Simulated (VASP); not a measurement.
OSZICAR of a VASP run on Pd:

OSZICAR:
```
       N       E                     dE             d eps       ncg     rms           ort
SDA:   1    -0.300581039506E+01   -0.30058E+01    0.00000E+00     9   0.169E+00   0.000E+00
CGA:   2    -0.303133447203E+01   -0.25524E-01   -0.25635E-01     9   0.167E-01   0.269E-03
CGA:   3    -0.303780163459E+01   -0.64672E-02   -0.64598E-02     9   0.693E-03   0.384E-04
CGA:   4    -0.303811088309E+01   -0.30925E-03   -0.31057E-03     9   0.707E-04  -0.564E-05
CGA:   5    -0.303812915133E+01   -0.18268E-04   -0.18215E-04     9   0.181E-04   0.242E-05
CGA:   6    -0.303813366236E+01   -0.45110E-05   -0.45141E-05     9   0.224E-05  -0.189E-05
CGA:   7    -0.303813406536E+01   -0.40300E-06   -0.41653E-06     9   0.229E-06   0.413E-06
   1 F= -.30381341E+01 E0= -.30381341E+01  d E =-.561336E-18  mag=     0.0000
```

Q: Which electronic solver shows in the log?

A: It is steepest descent (the opening step of the all-band solvers) and then all-band conjugate gradients (ALGO = All or Conjugate). The INCAR had ALGO = All.

Q: How was spin treated?

A: Collinear spin (ISPIN = 2): the summary line carries one mag value, 0.00 μB in the cell.

Q: Can the final energy be trusted as converged?

A: The run converged. It stopped with EDIFF = 1E-6, NELM = 200 (HSE06 screened hybrid, plane waves, VASP's PBE PAW potentials (set 64)). The atom is in its closed-shell 4d¹⁰ state, the known ground state of Pd.

The cell is a free atom in a box. The total moment is held at zero (NUPDOWN = 0), as fits a closed 4d shell.
